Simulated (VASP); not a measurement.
Calculation: PBE GGA with D3 dispersion (Becke-Johnson damping), VASP's PBE PAW potentials (set 64) (plane waves; VASP).

VASP ran on this input.

**KPOINTS**
```
Automatic mesh
0
G
5 5 1
0 0 0
```

### INCAR
```
ALGO = Normal
DIPOL = 0.5 0.5 0.5
EDIFF = 1E-6
ENCUT = 350
GGA = PE
IDIPOL = 3
ISMEAR = 1
IVDW = 12
LASPH = T
LCHARG = F
LDIPOL = T
LMAXMIX = 6
LORBIT = 11
LREAL = Auto
LVHAR = T
LWAVE = F
NELM = 100
NELMIN = 4
PREC = Normal
SIGMA = 0.1
SYMPREC = 1E-4
SYSTEM = WSe2 on Ti
```

File POSCAR:
```
WSe2 on Ti
1
    5.6811260000     0.0000000000     0.0000000000
   -2.8405630000     4.9200000000     0.0000000000
    0.0000000000     0.0000000000    28.2636800000
Ti W Se
16 3 6
Direct
  0.3164797189   0.1575140527   0.2755029135
  0.3367082682   0.1707429947   0.4367078049
  0.1660893565   0.3351313081   0.3560504169
  0.1654388610   0.3245722800   0.5176614334
  0.3333330000   0.6666670000   0.2806582032
  0.3333330000   0.6666670000   0.4422641715
  0.1690429516   0.8339106435   0.3560504169
  0.1591344190   0.8345611390   0.5176614334
  0.8424859473   0.1589666661   0.2755029135
  0.8292570053   0.1659662736   0.4367078049
  0.6666670000   0.3333330000   0.3488125878
  0.6666670000   0.3333330000   0.5143563423
  0.8410333339   0.6835202811   0.2755029135
  0.8340337264   0.6632917318   0.4367078049
  0.6648686919   0.8309570484   0.3560504169
  0.6754277200   0.8408655810   0.5176614334
  0.3293918368   0.9968907567   0.6638009920
  0.6674989199   0.6706081632   0.6638009920
  0.0031092433   0.3325010801   0.6638009920
  0.3359408438   0.3340422567   0.7232227319
  0.3393934538   0.3342332326   0.6024062725
  0.6659577433   0.0018985871   0.7232227319
  0.6657667674   0.0051602212   0.6024062725
  0.9981014129   0.6640591562   0.7232227319
  0.9948397788   0.6606065462   0.6024062725
```

POTCAR, in this order: Ti W Se (PBE.64 set). Program: vasp_std. Read from the step before: WAVECAR.

Problem. What will the output report for the number of irreducible k-points (NKPTS), largest plane-wave count, number of space-group operations, FFT grid (NGX, NGY, NGZ)?

Solution. 
- number of irreducible k-points (NKPTS) = 5
- largest plane-wave count = 11779
- number of space-group operations = 3
- FFT grid (NGX, NGY, NGZ) = 28 × 28 × 140

The cell is a stack of two materials on one in-plane lattice.
